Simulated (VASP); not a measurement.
Set up this calculation in VASP 6.6.1, as the native input.

* Task: single point
* Functional: r2SCAN
* Potentials or basis: VASP PAW PBE potentials, release 64 (B, Rh_pv, Lu)
* Cutoff: 520 eV
* k mesh: 4 × 4 × 6, shifted
* Occupations: fermi-dirac, width 0.1 eV
* Spin: no spin polarisation
* Dipole correction: no
* Further INCAR settings: ALGO = Normal; EDIFF = 1e-06; NBANDS = 47

The structure of LuB2Rh3 lies in POSCAR:

```
LuB2Rh3
1.0
    5.6224240000     -0.1177900000     -0.1737260000
   -2.9132210000      4.8241140000     -0.1251370000
   -0.0975800000     -0.1374990000      2.9877930000
B Rh Lu
2 3 1
Direct
    0.2886940000      0.6808910000      0.0045640000
    0.6744360000      0.3258340000      0.0020800000
    0.5327850000      0.0117090000      0.4646830000
    0.4895260000      0.5003750000      0.4814670000
    0.0231250000      0.5226470000      0.5236480000
    0.0361070000      0.9979150000      0.0241950000
```

The cell was built by a generator and needn't be a form met in nature.

The input as run:

INCAR

```
SYSTEM = LuB2Rh3
PREC = Accurate ; ENCUT = 520
EDIFF = 1E-6 ; ISMEAR = -1
SIGMA = 0.1 ; LREAL = .False.
LASPH = .True. ; NELM = 60
ALGO = Normal ; ISIF = 2
LWAVE = .False. ; LCHARG = .True.
METAGGA = R2SCAN ; LMIXTAU = .True.
LELF = .True. ; LVHAR = .True.
NBANDS = 47
```

KPOINTS

```
Automatic mesh
0
Gamma
  4 4 6
  0 0.5 0.5
```

Potentials or basis: VASP PAW PBE potentials, release 64 (B, Rh_pv, Lu).

Command:

```sh
$ cat potpaw_PBE.64/B/POTCAR potpaw_PBE.64/Rh_pv/POTCAR potpaw_PBE.64/Lu/POTCAR > POTCAR
$ mpirun -np 1 vasp_std > vasp.out
```

Results of the run:

```json
{"Pressure": "2.3 GPa", "Largest force": "3.815 eV/Å", "Band gap on the k mesh": "none (metal or under the smearing width)"}
```

Caveat: the PAW data sets were made with another functional, which shifts forces and pressure a little.

It took 13 min on 1 thread of Intel(R) Xeon(R) Platinum 8259CL CPU @ 2.50GHz (Skylake/Cascade Lake) (shared host), peak memory 0.33 GiB.
